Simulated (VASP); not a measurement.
Calculation: PBEsol GGA with spin-orbit coupling, VASP's PBE PAW potentials (set 64) (plane waves; VASP).

A VASP calculation is set up with these files.

### POSCAR
```
InAs
1
    0.0000000000     3.0300000000     3.0300000000
    3.0300000000     0.0000000000     3.0300000000
    3.0300000000     3.0300000000     0.0000000000
In As
1 1
Direct
 -0.0048150000  -0.0000370000   0.0009430000
  0.2548150000   0.2500370000   0.2490570000
```

INCAR:
```
ALGO = Normal
EDIFF = 1E-6
ENCUT = 300
GGA = PS
GGA_COMPAT = F
ISIF = 2
ISMEAR = -1
LASPH = T
LCHARG = F
LMAXMIX = 4
LNONCOLLINEAR = T
LORBIT = 11
LREAL = F
LSORBIT = T
LWAVE = F
MAGMOM = 0.0 0.0 0.0 0.0 0.0 0.0
NELM = 100
PREC = Accurate
SIGMA = 0.02
SYSTEM = InAs
```

### KPOINTS
```
Automatic
0
gamma
5 5 5
0 0 0
```

POTCAR, in this order: In_d As (PBE.64 set). Program: vasp_ncl.

Task: What does the run give for the energy per atom (σ→0), band gap (on the k-mesh)?

Result: 
```
Item                              Result
------------------------  --------------
energy per atom (σ→0)     -4.241 eV/atom
band gap (on the k-mesh)         0.08 eV
```

OSZICAR:
```
...
DAV:   7    -0.848367990966E+01    0.30100E-01   -0.18796E-01 10012   0.410E+00    0.819E-01
DAV:   8    -0.848161942145E+01    0.20605E-02   -0.13944E-02  9078   0.175E+00    0.569E-01
DAV:   9    -0.848170514371E+01   -0.85722E-04   -0.20417E-03  8966   0.416E-01    0.159E-01
DAV:  10    -0.848178986834E+01   -0.84725E-04   -0.83174E-04  8978   0.631E-01    0.805E-02
DAV:  11    -0.848181167599E+01   -0.21808E-04   -0.14486E-04  7898   0.223E-01    0.166E-02
DAV:  12    -0.848181715396E+01   -0.54780E-05   -0.17692E-05  7630   0.347E-02    0.135E-02
DAV:  13    -0.848181691231E+01    0.24165E-06   -0.18324E-06  6956   0.110E-02
   1 F= -.84818169E+01 E0= -.84816962E+01  d E =-.241496E-03  mag=    -0.0000     0.0000    -0.0000
```

The structure is zinc-blende InAs. The cell was not relaxed at this level, atoms are displaced from their ideal sites. The small gap at Γ belongs to this distorted cell on a coarse 5×5×5 mesh and should not be read as the gap of ideal InAs, which semilocal functionals with spin-orbit coupling typically close. The run is one of a series of settings (GGA_COMPAT = .FALSE., LNONCOLLINEAR = .TRUE., LSORBIT = .TRUE., MAGMOM = 0.0 0.0 0.0 0.0 0.0 0.0, program vasp_ncl against the base run), some of them coarse on purpose.
